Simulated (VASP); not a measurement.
Input:

```
TiO2
1.0
   -1.96346     1.96346     5.00346
    1.96346    -1.96346     5.00346
    1.96346     1.96346    -5.00346
Ti O
2 4
Cartesian
  0.00000   1.96346   2.50173
  0.00000   0.00000   0.00000
  0.00000   1.96346   0.42961
  0.00000   0.00000   7.93480
  0.00000   0.00000   2.07212
  0.00000   1.96346   4.57385
```

Method: vdW-DF2, VASP's PBE PAW potentials (set 64) (plane waves; VASP 6.6.1). Numerical set-up: 520 eV cut-off, 8×8×8 Γ-centred mesh, Gaussian smearing of 0.050 eV, potentials Ti_sv O.

Q: The ions and cell shape at fixed volume are relaxed. Which structure does the run end with?

A: 
```
TiO2
1.0
   -1.94759     1.94759     5.08534
    1.94759    -1.94759     5.08534
    1.94759     1.94759    -5.08534
Ti O
2 4
Direct
  0.75000   0.25000   0.50000
  0.00000   0.00000   0.00000
  0.54696   0.04696   0.50000
  0.79696   0.79696   0.00000
  0.20304   0.20304   0.00000
  0.95304   0.45304   0.50000
```
Space group I4_1/amd (141), at a tolerance of 0.03 Å.

Q: How much energy does the relaxation gain?

A: The energy (σ→0) changes by -3.5 meV/atom, in 5 ionic steps.

```tsv
step	E(σ→0) (eV)	max force (eV/Å)	pressure (GPa)	volume (Å³)
1	-41.1158	0.285	-9.76	77.16
2	-41.1268	0.118	-9.23	77.16
3	-41.1286	0.013	-8.89	77.16
4	-41.1335	0.006	-8.75	77.16
5	-41.1371	0.010	-8.44	77.16
```

The compound is TiO2 in the anatase structure, one of several forms; rutile is the usual stable one. This cell is one point of a volume scan, at 1.06 of the reference volume. Symmetry was kept, so distortions that lower it aren't found.
